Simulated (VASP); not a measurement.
# ThSi2 (P6/mmm) in VASP: notebook

The runs below take ThSi2 through single point, relaxation of shape and atoms at fixed volume, with PBE.

All numbers are computed with VASP 6.6.1; they aren't measurements. Logs are shortened: lines on timing, memory, paths and dates and some standing lists are left out, and cuts for length are marked.

## Step 1: The structure

It takes space group P6/mmm (No. 191, hexagonal). The conventional cell has a = 4.025 Å, b = 4.025 Å, c = 4.358 Å, α = 90.00°, β = 90.00°, γ = 120.00°. Around Th (site symmetry 6/mmm) lie 12 Si at 3.19 Å. Si (site symmetry -6m2) has 3 Si at 2.32 Å as nearest neighbours.

The cell comes from a database or a generator and needn't be the stable form of this composition.

## Step 2: Single point, PBE

Input file INCAR:

```
  PREC = Accurate
  ENCUT = 520
  EDIFF = 1E-6
  ISMEAR = 0
  SIGMA = 0.05
  LREAL = F
  LASPH = T
  NELM = 100
  ALGO = Normal
  ISIF = 2
  LWAVE = F
  LCHARG = F
  GGA = PE
  NBANDS = 17
```

Input file KPOINTS:

```
regular mesh
0
Gamma
  8 8 6
```

Input file POSCAR:

```
ThSi2
1.0
    4.0245665537      0.0000000000      0.0000000000
   -2.0122832768      3.4853768747      0.0000000000
    0.0000000000      0.0000000000      4.3576479853
Th Si
1 2
Direct
    0.0000000000      0.0000000000      0.0000000000
    0.3333333333      0.6666666667      0.5000000000
    0.6666666667      0.3333333333      0.5000000000
```

Potentials or basis: VASP PAW PBE potentials, release 64 (Th, Si).

Command:

```sh
$ cat potpaw_PBE.64/Th/POTCAR potpaw_PBE.64/Si/POTCAR > POTCAR
$ mpirun -np 1 vasp_std > vasp.out
```

OUTCAR:

```text
PREC = Accurate
   ENCUT = 520
   EDIFF = 1E-6
   ISMEAR = 0
   LREAL = F
   LASPH = T
   NELM = 100
   ISIF = 2
   GGA = PE

 ion  position               nearest neighbor table
   1  0.000  0.000  0.000-   2 3.19   3 3.19   2 3.19   3 3.19   2 3.19   2 3.19   3 3.19   3 3.19
                             3 3.19   3 3.19   2 3.19   2 3.19
   2  0.333  0.667  0.500-   3 2.32   3 2.32   3 2.32   1 3.19   1 3.19   1 3.19   1 3.19   1 3.19
                             1 3.19
   3  0.667  0.333  0.500-   2 2.32   2 2.32   2 2.32   1 3.19   1 3.19   1 3.19   1 3.19   1 3.19
                             1 3.19

  LATTYP: Found a hexagonal cell.
 ALAT       =     4.0245665537
 C/A-ratio  =     1.0827620632

  Lattice vectors:

 A1 = (   4.0245665537,   0.0000000000,   0.0000000000)
 A2 = (  -2.0122832768,   3.4853768747,   0.0000000000)
 A3 = (   0.0000000000,   0.0000000000,   4.3576479853)

Analysis of symmetry for initial positions (statically):
=====================================================================
 Subroutine PRICEL returns:
 Original cell was already a primitive cell.

 Routine SETGRP: Setting up the symmetry group for a
 hexagonal supercell.

 Subroutine GETGRP returns: Found 24 space group operations
 (whereof 24 operations were pure point group operations)
 out of a pool of 24 trial point group operations.

The static configuration has the point symmetry D_6h.

Analysis of symmetry for dynamics (positions and initial velocities):
=====================================================================
 Subroutine PRICEL returns:
 Original cell was already a primitive cell.

 Routine SETGRP: Setting up the symmetry group for a
 hexagonal supercell.

 Subroutine GETGRP returns: Found 24 space group operations
 (whereof 24 operations were pure point group operations)
 out of a pool of 24 trial point group operations.

The dynamic configuration has the point symmetry D_6h.

 Subroutine INISYM returns: Found 24 space group operations
 (whereof 24 operations are pure point group operations),
 and found     1 'primitive' translations

----------------------------------------------------------------------------------------

                                     Primitive cell

  volume of cell :      61.1253

  direct lattice vectors                    reciprocal lattice vectors
[... 88 lines left out ...]
   NELM   =    100;   NELMIN=  2; NELMDL= -5     # of ELM steps
   EDIFF  = 0.1E-05   stopping-criterion for ELM
   LREAL  =      F    real-space projection
   EDIFFG = 0.1E-04   stopping-criterion for IOM
   NSW    =      0    number of steps for IOM
   IBRION =     -1    ionic relax: 0-MD 1-quasi-New 2-CG
   NFREE  =      0    steps in history (QN), initial steepest desc. (CG)
   ISIF   =      2    stress and relaxation
   ISYM   =      2    0-nonsym 1-usesym 2-fastsym
   POTIM  = 0.5000    time-step for ionic-motion
   TEBEG  =    0.0;   TEEND  =   0.0 temperature during run
   PSTRESS=    0.0 pullay stress
   NELECT =      20.0000    total number of electrons
   NUPDOWN=      -1.0000    fix difference up-down
   EMIN   =  10.00;   EMAX   =-10.00  energy-range for DOS
   EFERMI =   0.00;   METHOD = LEGACY
   ISMEAR =     0;   SIGMA  =   0.05  broadening in eV -4-tet -1-fermi 0-gaus
   EFERMI_NEDOS =   21; number of points for ismear=-14 and -15
   IALGO  =     38    algorithm
   IMIX   =      4    mixing-type and parameters
     AMIX     =   0.40;   BMIX     =  1.00
     AMIX_MAG =   1.60;   BMIX_MAG =  1.00
  volume/ion in A,a.u.               =      20.38       137.50
  Fermi-wavevector in a.u.,A,eV,Ry     =   1.128092  2.131785 17.314657  1.272591
  Thomas-Fermi vector in A             =   2.264781
   LORBIT       =      0    0 simple, 1 ext, 2 COOP (PROOUT), +10 PAW based schemes
   GGA     = PE    functional components
   LHFCALC =     F    Hartree Fock is set to
   AEXX    =    0.0000 exact exchange contribution
   IVDW    =     0    specifies the selected vdW correction
   LEPSILON=     F    determine dielectric tensor
   LRPA    =     F    only Hartree local field effects (RPA)
 non-spin polarized calculation
 Gauss-broadening in eV      SIGMA  =   0.05
  energy-cutoff  :      520.00
  volume of cell :       61.13
 maximum number of plane-waves:      1678
 NGX is ok and might be reduce to    30
   NGX = 15   NGY = 15   NGZ = 17

 number of electron      20.0000001 magnetization

 Free energy of the ion-electron system (eV)
  ---------------------------------------------------
  ext. energy  EPLUGINS =         0.00000000
  ---------------------------------------------------
  free energy    TOTEN  =       -20.08504005 eV

  energy without entropy =      -20.08340587  energy(sigma->0) =      -20.08422296

 E-fermi :   8.8411     XC(G=0): -10.9637

 val. band max:        8.8234734717   @ k =   0.3750   0.2500   0.1667
 cond. band min:       8.9243071583   @ k =   0.1250   0.1250   0.3333
 fundamental gap:      0.1008336866
 Fermi energy:         8.8410786939

 k-point     1 :       0.0000    0.0000    0.0000
  band No.  band energies     occupation
      1     -30.6849      2.00000
      2      -8.7580      2.00000
      3      -8.3683      2.00000
      4      -8.3683      2.00000
      5      -3.2004      2.00000
      6       5.5265      2.00000
[... 457 lines left out ...]
      4      -8.4944      2.00000
      5      -1.2703      2.00000
      6       1.5998      2.00000
[... 9 lines left out ...]
     16      11.4395      0.00000
     17      11.9558      0.00000

 [... further k-points ...]

------------------------ aborting loop because EDIFF is reached ----------------------------------------

  FORCE on cell =-STRESS in cart. coord.  units (eV):
  Direction    XX          YY          ZZ          XY          YZ          ZX
  --------------------------------------------------------------------------------------
  -------------------------------------------------------------------------------------
  Total        1.2986709      1.2986709     -2.0833065      0.0000000      0.0000000     -0.0000000
  in kB       34.0399329     34.0399329    -54.6063007      0.0000000      0.0000000     -0.0000000
  external PRESSURE =       4.4911884 kB  Pullay stress =       0.0000000 kB

 VOLUME and BASIS-vectors are now :
 -----------------------------------------------------------------------------
  energy-cutoff  :      520.00
  volume of cell :       61.13
      direct lattice vectors                 reciprocal lattice vectors
     4.024566554  0.000000000  0.000000000     0.248473963  0.143456509  0.000000000
    -2.012283277  3.485376875  0.000000000     0.000000000  0.286913019  0.000000000
     0.000000000  0.000000000  4.357647985     0.000000000  0.000000000  0.229481593

 POSITION                                       TOTAL-FORCE (eV/Angst)
 -----------------------------------------------------------------------------------
      0.00000      0.00000      0.00000         0.000000      0.000000     -0.000000
     -0.00000      2.32358      2.17882        -0.000000      0.000000     -0.000000
      2.01228      1.16179      2.17882         0.000000     -0.000000      0.000000
 -----------------------------------------------------------------------------------
    total drift:                                0.000000     -0.000000      0.000000

  FREE ENERGIE OF THE ION-ELECTRON SYSTEM (eV)
  ---------------------------------------------------
  free  energy   TOTEN  =       -20.0850400518 eV

  energy  without entropy=      -20.0834058702  energy(sigma->0) =      -20.08422296
```

OSZICAR:

```text
N       E                     dE             d eps       ncg     rms          rms(c)
DAV:   1     0.133234541303E+03    0.13323E+03   -0.85205E+03  1360   0.108E+03
DAV:   2    -0.504129018628E+01   -0.13828E+03   -0.13425E+03  1576   0.224E+02
DAV:   3    -0.210537777506E+02   -0.16012E+02   -0.15491E+02  1993   0.705E+01
DAV:   4    -0.215993491878E+02   -0.54557E+00   -0.54469E+00  2358   0.143E+01
DAV:   5    -0.216029528377E+02   -0.36036E-02   -0.36029E-02  1992   0.107E+00    0.273E+01
DAV:   6    -0.201566203083E+02    0.14463E+01   -0.49722E+00  1901   0.102E+01    0.203E+01
DAV:   7    -0.201250921573E+02    0.31528E-01   -0.17489E+00  2304   0.724E+00    0.969E+00
DAV:   8    -0.201155642425E+02    0.95279E-02   -0.82751E-01  1919   0.431E+00    0.184E+00
DAV:   9    -0.200870500913E+02    0.28514E-01   -0.29406E-01  1822   0.241E+00    0.603E-01
DAV:  10    -0.200851481387E+02    0.19020E-02   -0.12925E-02  1876   0.730E-01    0.584E-01
DAV:  11    -0.200850501447E+02    0.97994E-04   -0.18030E-03  2177   0.230E-01    0.908E-02
DAV:  12    -0.200850392353E+02    0.10909E-04   -0.61680E-05  1887   0.558E-02    0.150E-01
DAV:  13    -0.200850400518E+02   -0.81651E-06   -0.60962E-06  2102   0.149E-02
   1 F= -.20085040E+02 E0= -.20084223E+02  d E =-.163418E-02
```

stdout:

```text
POSCAR found type information on POSCAR ThSi
 POSCAR found :  2 types and       3 ions
 scaLAPACK will be used
 LDA part: xc-table for (Slater+PW92), standard interpolation
 POSCAR, INCAR and KPOINTS ok, starting setup
 FFT: planning ... GRIDC
 FFT: planning ... GRID_SOFT
 FFT: planning ... GRID
 WAVECAR not read
 entering main loop
```

Run time: 72 s. Hardware: 1 thread of Intel Xeon Platinum 8175M at 2.50GHz (Skylake/Cascade Lake), shared host; peak memory 0.21 GiB.

Results:

- Free energy: -20.0850 eV
- Pressure: 0.4 GPa
- Band gap on the k mesh: none (metal or under the smearing width)

Stress tensor (GPa, compression positive):
```
 3.40  0.00  0.00
 0.00  3.40  0.00
 0.00  0.00 -5.46
```

Caveat: spin-orbit coupling is left out, which moves the levels of the heavy elements.

## Step 3: Single point, PBE

Input file INCAR:

```
SYSTEM = ThSi2
  PREC = Accurate
  ENCUT = 520
  EDIFF = 1E-6
  ISMEAR = 0
  SIGMA = 0.05
  LREAL = .False.
  LASPH = .True.
  NELM = 100
  ALGO = Fast
  ISIF = 2
  LWAVE = .False.
  LCHARG = .True.
  GGA = PE
  LELF = .True.
  LVHAR = .True.
  NBANDS = 17
```

Input file KPOINTS:

```
regular mesh
0
Gamma
  8 8 6
  0 0 0
```

Input file POSCAR:

```
ThSi2
1.0
    4.1242634524      0.0000000000      0.0000000000
   -2.0621317262      3.5717169217      0.0000000000
    0.0000000000      0.0000000000      4.1495172338
Th Si
1 2
Direct
    0.0000000000      0.0000000000      0.0000000000
    0.3333333333      0.6666666667      0.5000000000
    0.6666666667      0.3333333333      0.5000000000
```

Potentials or basis: VASP PAW PBE potentials, release 64 (Th, Si).

Command:

```sh
$ cat potpaw_PBE.64/Th/POTCAR potpaw_PBE.64/Si/POTCAR > POTCAR
$ mpirun -np 1 vasp_std > vasp.out
```

Run time: 2.4 min. Hardware: 1 thread of Intel Xeon Platinum 8175M at 2.50GHz (Skylake/Cascade Lake), shared host; peak memory 0.21 GiB.

The run converged. Its results:

```
Free energy            : -20.1677 eV
Pressure               : 0.4 GPa
Band gap on the k mesh : none (metal or under the smearing width)
```

Stress tensor (GPa, compression positive):
```
0.43 0.00 0.00
0.00 0.43 0.00
0.00 0.00 0.24
```

Levels at points of the mesh, in eV from the Fermi level:
```tsv
k point	band 7	band 8	band 9	band 10	band 11	band 12	band 13	band 14
(0.00, 0.00, 0.00)	-3.44	-2.01	-1.97	-1.89	0.40	0.40	1.86	1.86
(0.50, 0.00, 0.00)	-3.52	-2.97	-2.90	-0.22	1.37	1.45	1.94	2.46
(0.00, 0.00, 0.50)	-2.80	-2.80	-1.31	-1.31	-0.46	0.28	0.28	0.31
(0.50, 0.00, 0.50)	-4.60	-3.59	-1.72	-0.14	1.96	2.22	2.37	2.44
```

Caveat: spin-orbit coupling is left out, which moves the levels of the heavy elements.

## Step 4: Relaxation of shape and atoms at fixed volume, PBE

Input file INCAR:

```
SYSTEM = ThSi2
PREC = Accurate
ENCUT = 600
EDIFF = 1E-7
ISMEAR = 0
SIGMA = 0.05
LREAL = .False.
LASPH = .True.
NELM = 60
ALGO = Normal
ISIF = 4
LWAVE = .False.
LCHARG = .False.
GGA = PE
IBRION = 2
NSW = 60
EDIFFG = -0.015
```

Input file KPOINTS:

```
Automatic mesh
0
Gamma
  8 8 6
  0 0 0
```

Input file POSCAR:

```
ThSi2
1.0
    4.0245665537      0.0000000000      0.0000000000
   -2.0122832768      3.4853768747      0.0000000000
    0.0000000000      0.0000000000      4.3576479853
Th Si
1 2
Direct
    0.0000000000      0.0000000000      0.0000000000
    0.3333333333      0.6666666667      0.5000000000
    0.6666666667      0.3333333333      0.5000000000
```

Potentials or basis: VASP PAW PBE potentials, release 64 (Th, Si).

Command:

```sh
$ cat potpaw_PBE.64/Th/POTCAR potpaw_PBE.64/Si/POTCAR > POTCAR
$ mpirun -np 1 vasp_std > vasp.out
```

OUTCAR:

```text
SYSTEM = ThSi2
   PREC = Accurate
   ENCUT = 600
   EDIFF = 1E-7
   ISMEAR = 0
   LREAL = .False.
   LASPH = .True.
   NELM = 60
   ISIF = 4
   GGA = PE
   IBRION = 2
   NSW = 60
   EDIFFG = -0.015

 ion  position               nearest neighbor table
   1  0.000  0.000  0.000-   2 3.19   3 3.19   2 3.19   3 3.19   2 3.19   2 3.19   3 3.19   3 3.19
                             3 3.19   3 3.19   2 3.19   2 3.19
   2  0.333  0.667  0.500-   3 2.32   3 2.32   3 2.32   1 3.19   1 3.19   1 3.19   1 3.19   1 3.19
                             1 3.19
   3  0.667  0.333  0.500-   2 2.32   2 2.32   2 2.32   1 3.19   1 3.19   1 3.19   1 3.19   1 3.19
                             1 3.19

  LATTYP: Found a hexagonal cell.
 ALAT       =     4.0245665537
 C/A-ratio  =     1.0827620632

  Lattice vectors:

 A1 = (   4.0245665537,   0.0000000000,   0.0000000000)
 A2 = (  -2.0122832768,   3.4853768747,   0.0000000000)
[... 317 lines left out ...]
      7       5.2681      2.00000
      8       6.7104      2.00000
      9       6.7531      2.00000
     10       6.8187      2.00000
     11       9.1140      0.00000
     12       9.1140      0.00000
     13      10.5820      0.00000
     14      10.5820      0.00000
[... 377 lines left out ...]
      1     -30.6304      2.00000
      2      -8.9998      2.00000
      3      -8.9222      2.00000
      4      -8.5331      2.00000
      5      -1.0723      2.00000
      6       1.6487      2.00000
      7       4.4795      2.00000
      8       5.5052      2.00000
      9       6.5392      2.00000
     10       8.0357      2.00000
     11      10.1364      0.00000
     12      10.6239      0.00000
     13      10.8280      0.00000
     14      11.1982      0.00000

 [... further k-points ...]

------------------------ aborting loop because EDIFF is reached ----------------------------------------

  FORCE on cell =-STRESS in cart. coord.  units (eV):
  Direction    XX          YY          ZZ          XY          YZ          ZX
  --------------------------------------------------------------------------------------
  -------------------------------------------------------------------------------------
  Total        0.1444030      0.1444030      0.1345076      0.0000000      0.0000000     -0.0000000
  in kB        3.7849980      3.7849980      3.5256283      0.0000000      0.0000000     -0.0000000
  external PRESSURE =       3.6985415 kB  Pullay stress =       0.0000000 kB
[... 18 lines left out ...]
  FREE ENERGIE OF THE ION-ELECTRON SYSTEM (eV)
  ---------------------------------------------------
  free  energy   TOTEN  =       -20.1678251504 eV

  energy  without entropy=      -20.1662254195  energy(sigma->0) =      -20.16702528

 reached required accuracy - stopping structural energy minimisation
```

It took 2.2 min on 1 thread of Intel Xeon Platinum 8175M at 2.50GHz (Skylake/Cascade Lake), shared host; peak memory 0.23 GiB.

Results:

| Property | Result |
| --- | --- |
| Free energy | -20.1678 eV |
| Energy gained by relaxing | 27.6 meV/atom |
| Ionic steps | 4 |
| Pressure after relaxing | 0.4 GPa |
| Band gap on the k mesh | none (metal or under the smearing width) |

The path:
```tsv
step	energy change (eV)	largest force (eV/Å)	pressure (GPa)	volume (Å³)
1	0.0000	0.0000	0.43	61.13
2	-0.0770	0.0000	0.38	61.13
3	-0.0826	0.0000	0.37	61.13
4	-0.0827	0.0000	0.37	61.13
```

Final structure:
```
CELL_PARAMETERS angstrom
4.12652 0.00000 0.00000
-2.06326 3.57367 0.00000
0.00000 0.00000 4.14497
ATOMIC_POSITIONS crystal
Th 0.00000 0.00000 0.00000
Si 0.33333 0.66667 0.50000
Si 0.66667 0.33333 0.50000
```

Levels at points of the mesh, in eV from the Fermi level:
| k point | band 6 | band 7 | band 8 | band 9 | band 10 | band 11 | band 12 | band 13 | band 14 |
| --- | --- | --- | --- | --- | --- | --- | --- | --- | --- |
| (0.00, 0.00, 0.00) | -3.45 | -3.45 | -2.01 | -1.96 | -1.90 | 0.40 | 0.40 | 1.87 | 1.87 |
| (0.50, 0.00, 0.00) | -8.53 | -3.52 | -2.96 | -2.91 | -0.22 | 1.36 | 1.46 | 1.94 | 2.47 |
| (0.00, 0.00, 0.50) | -5.77 | -2.80 | -2.80 | -1.32 | -1.32 | -0.47 | 0.28 | 0.28 | 0.31 |
| (0.50, 0.00, 0.50) | -7.15 | -4.60 | -3.59 | -1.72 | -0.14 | 1.96 | 2.21 | 2.37 | 2.44 |

Caveat: spin-orbit coupling is left out, which moves the levels of the heavy elements.
